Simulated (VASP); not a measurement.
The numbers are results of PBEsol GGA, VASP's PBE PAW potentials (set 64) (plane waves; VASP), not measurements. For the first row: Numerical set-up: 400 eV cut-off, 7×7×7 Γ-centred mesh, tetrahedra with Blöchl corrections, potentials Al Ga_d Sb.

```tsv
system	energy (eV/atom)
AlGaSb2 (space group R3m)	-4.2497
Al (fcc)	-4.0930
Ga (alpha)	-3.3489
Sb (a7)	-4.5604
```

The references are the elements' solids at the same level; no temperature or zero-point terms are added.    Spin-orbit coupling is left out.

What is the formation energy per atom of AlGaSb2?

The references average (1×(-4.0930) + 1×(-3.3489) + 2×(-4.5604))/4 = -4.1407 eV, so the formation energy is -4.2497 − (-4.1407) = -0.109 eV/atom.
